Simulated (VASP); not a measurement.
All values below come from PBE GGA, VASP's PBE PAW potentials (set 64) (plane waves; VASP 6.6.1).

Input for VASP

### POSCAR
```
VN(110) slab
29.494980
  0.0987755542   0.0000000000   0.0000000000
  0.0000000000   0.1396897320   0.0000000000
  0.0000000000   0.0000000000   0.9999999886
V N
10 10
Cart
  0.0000000000   0.0000000000   0.2847371182
  0.0493877771   0.0698448660   0.3197413480
  0.0000000000   0.0000000000   0.3793125038
  0.0493877771   0.0698448660   0.4210693796
  0.0000000000   0.0000000000   0.4805629042
  0.0493877771   0.0698448660   0.5194370844
  0.0000000000   0.0000000000   0.5789306090
  0.0493877771   0.0698448660   0.6206874848
  0.0000000000   0.0000000000   0.6802586405
  0.0493877771   0.0698448660   0.7152628703
  0.0493877771   0.0000000000   0.3268580604
  0.0000000000   0.0698448660   0.2744979801
  0.0493877771   0.0000000000   0.4271878498
  0.0000000000   0.0698448660   0.3729587535
  0.0493877771   0.0000000000   0.5276271756
  0.0000000000   0.0698448660   0.4723728130
  0.0493877771   0.0000000000   0.6270412350
  0.0000000000   0.0698448660   0.5728121388
  0.0493877771   0.0000000000   0.7255020085
  0.0000000000   0.0698448660   0.6731419282
```

### INCAR
```
ALGO=Normal
DIPOL=0.5 0.5 0.5
EDIFF=1E-6
ENCUT=450
GGA=PE
IDIPOL=3
ISMEAR=1
LASPH=.True.
LCHARG=.False.
LDIPOL=.True.
LMAXMIX=4
LORBIT=11
LREAL=Auto
LVHAR=.True.
LWAVE=.False.
NELM=100
NELMIN=4
PREC=Normal
SIGMA=0.1
SYSTEM=VN(110) slab
```

File KPOINTS:
```
Automatic mesh
0
Gamma
9 7 1
0 0 0
```

POTCAR, in this order: V_sv N (PBE.64 set). Program: vasp_std. Read from the step before: WAVECAR.

The resulting files:

### OSZICAR
```
       N       E                     dE             d eps       ncg     rms          rms(c)
DAV:   1    -0.190401226139E+03   -0.19040E+03   -0.18723E-03  5864   0.225E-01    0.245E-01
DAV:   2    -0.190434043470E+03   -0.32817E-01   -0.13912E-01  5824   0.175E+00    0.189E+00
DAV:   3    -0.190401899731E+03    0.32144E-01   -0.13900E-01  5944   0.157E+00    0.448E-01
DAV:   4    -0.190400698494E+03    0.12012E-02   -0.68400E-03  5612   0.417E-01    0.415E-02
DAV:   5    -0.190400757433E+03   -0.58939E-04   -0.53492E-04  5720   0.944E-02    0.550E-02
DAV:   6    -0.190400747224E+03    0.10209E-04   -0.20908E-04  5748   0.637E-02    0.221E-02
DAV:   7    -0.190400743804E+03    0.34194E-05   -0.27239E-05  5296   0.264E-02    0.165E-02
DAV:   8    -0.190400742068E+03    0.17368E-05   -0.66941E-06  4256   0.151E-02    0.636E-03
DAV:   9    -0.190400742125E+03   -0.57960E-07   -0.61221E-07  2904   0.322E-03
   1 F= -.19040074E+03 E0= -.19040128E+03  d E =0.161759E-02
```

OUTCAR:
```
------------------------ aborting loop because EDIFF is reached ----------------------------------------
  FORCE on cell =-STRESS in cart. coord.  units (eV):
  Direction    XX          YY          ZZ          XY          YZ          ZX
  --------------------------------------------------------------------------------------
  Total        1.2865867    -20.3355513     -1.8188355      0.0000000      0.0000000      0.0000000
  in kB        5.8222567    -92.0255160     -8.2308697      0.0000000      0.0000000      0.0000000
  external PRESSURE =     -31.4780430 kB  Pullay stress =       0.0000000 kB
  volume of cell :      354.04
      direct lattice vectors                 reciprocal lattice vectors
     2.913382997  0.000000000  0.000000000     0.343243577  0.000000000  0.000000000
     0.000000000  4.120145851  0.000000000     0.000000000  0.242709854  0.000000000
     0.000000000  0.000000000 29.494979663     0.000000000  0.000000000  0.033904075
 POSITION                                       TOTAL-FORCE (eV/Angst)
 -----------------------------------------------------------------------------------
      0.00000      0.00000      8.39832         0.000000      0.000000     -0.008236
      1.45669      2.06007      9.43076         0.000000      0.000000      0.000904
      0.00000      0.00000     11.18781         0.000000      0.000000     -0.023729
      1.45669      2.06007     12.41943         0.000000      0.000000      0.007685
      0.00000      0.00000     14.17419         0.000000      0.000000     -0.008164
      1.45669      2.06007     15.32079         0.000000      0.000000      0.008164
      0.00000      0.00000     17.07555         0.000000      0.000000     -0.007685
      1.45669      2.06007     18.30716         0.000000      0.000000      0.023729
      0.00000      0.00000     20.06421         0.000000      0.000000     -0.000904
      1.45669      2.06007     21.09666         0.000000      0.000000      0.008236
      1.45669      0.00000      9.64067         0.000000      0.000000      0.017554
      0.00000      2.06007      8.09631         0.000000      0.000000     -0.012930
      1.45669      0.00000     12.59990         0.000000      0.000000     -0.013554
      0.00000      2.06007     11.00041         0.000000      0.000000      0.001563
      1.45669      0.00000     15.56235         0.000000      0.000000     -0.003832
      0.00000      2.06007     13.93263         0.000000      0.000000      0.003832
      1.45669      0.00000     18.49457         0.000000      0.000000     -0.001563
      0.00000      2.06007     16.89508         0.000000      0.000000      0.013554
      1.45669      0.00000     21.39867         0.000000      0.000000      0.012930
      0.00000      2.06007     19.85431         0.000000      0.000000     -0.017554
 -----------------------------------------------------------------------------------
    total drift:                                0.000000      0.000000     -0.000000
  FREE ENERGIE OF THE ION-ELECTRON SYSTEM (eV)
  ---------------------------------------------------
  free  energy   TOTEN  =      -190.4007421255 eV

  energy  without entropy=     -190.4023597180  energy(sigma->0) =     -190.40128132

 total charge

# of ion       s       p       d       tot
------------------------------------------
    1        2.249   6.244   3.217  11.710
    2        2.257   6.294   3.143  11.693
    3        2.237   6.272   3.152  11.662
    4        2.240   6.277   3.136  11.654
    5        2.239   6.273   3.153  11.664
    6        2.239   6.273   3.153  11.664
    7        2.240   6.277   3.136  11.654
    8        2.237   6.272   3.152  11.662
    9        2.257   6.294   3.143  11.693
   10        2.249   6.244   3.217  11.710
   11        1.261   2.501   0.000   3.761
   12        1.274   2.369   0.000   3.643
   13        1.251   2.486   0.000   3.736
   14        1.253   2.484   0.000   3.736
   15        1.253   2.494   0.000   3.747
   16        1.253   2.494   0.000   3.747
   17        1.253   2.484   0.000   3.736
   18        1.251   2.486   0.000   3.736
   19        1.274   2.369   0.000   3.643
   20        1.261   2.501   0.000   3.761
--------------------------------------------------
tot         35.025  87.386  31.602 154.012
```
(Selected blocks of OUTCAR.)

**OUTCAR**
```
 val. band max:        3.7101019202   @ k =   0.0000   0.2857   0.0000

 cond. band min:       3.7370715314   @ k =   0.0000   0.2857   0.0000


 Fermi energy:         3.7286630581

 k-point     1 :       0.0000    0.0000    0.0000
  band No.  band energies     occupation
      1     -61.5405      2.00000
      2     -61.5322      2.00000
      3     -61.4977      2.00000
      4     -61.4574      2.00000
      5     -61.4558      2.00000
      6     -61.4360      2.00000
      7     -61.4358      2.00000
      8     -61.4175      2.00000
      9     -61.1221      2.00000
     10     -61.1221      2.00000
     11     -35.5523      2.00000
     12     -35.5247      2.00000
     13     -35.5207      2.00000
     14     -35.4946      2.00000
     15     -35.4612      2.00000
     16     -35.4526      2.00000
     17     -35.4458      2.00000
     18     -35.3874      2.00000
     19     -35.3829      2.00000
     20     -35.3813      2.00000
     21     -35.3730      2.00000
     22     -35.3617      2.00000
     23     -35.3404      2.00000
     24     -35.3293      2.00000
     25     -35.3100      2.00000
     26     -35.2502      2.00000
     27     -35.2301      2.00000
     28     -35.2280      2.00000
     29     -35.2014      2.00000
     30     -35.2002      2.00000
     31     -35.1970      2.00000
     32     -35.1829      2.00000
     33     -35.1814      2.00000
     34     -35.0994      2.00000
     35     -35.0331      2.00000
     36     -35.0325      2.00000
     37     -34.8887      2.00000
     38     -34.8887      2.00000
     39     -34.8879      2.00000
     40     -34.8879      2.00000
     41     -13.8758      2.00000
     42     -13.5790      2.00000
     43     -13.1225      2.00000
     44     -12.5300      2.00000
     45     -12.0553      2.00000
     46     -11.9767      2.00000
     47     -11.7885      2.00000
     48     -11.7044      2.00000
     49     -10.9536      2.00000
     50     -10.9508      2.00000
     51      -3.7631      2.00000
...
```

At this cut-off the stress carries a Pulay error, which pulls relaxed volumes low.

The cell is a thin slab with vacuum, built from VN (rock salt, which distorts at low temperature): (110) face. In the geometry used here the V layers have moved together in pairs all through the slab, so even its inside is no longer ideal rock salt, and the energy, stress and levels belong to this distorted structure. The run is not spin-polarised, so no magnetic state was tried. The slab is a metal: the printed band edges are only the levels on this k-mesh next to the Fermi energy, not the edges of a gap.
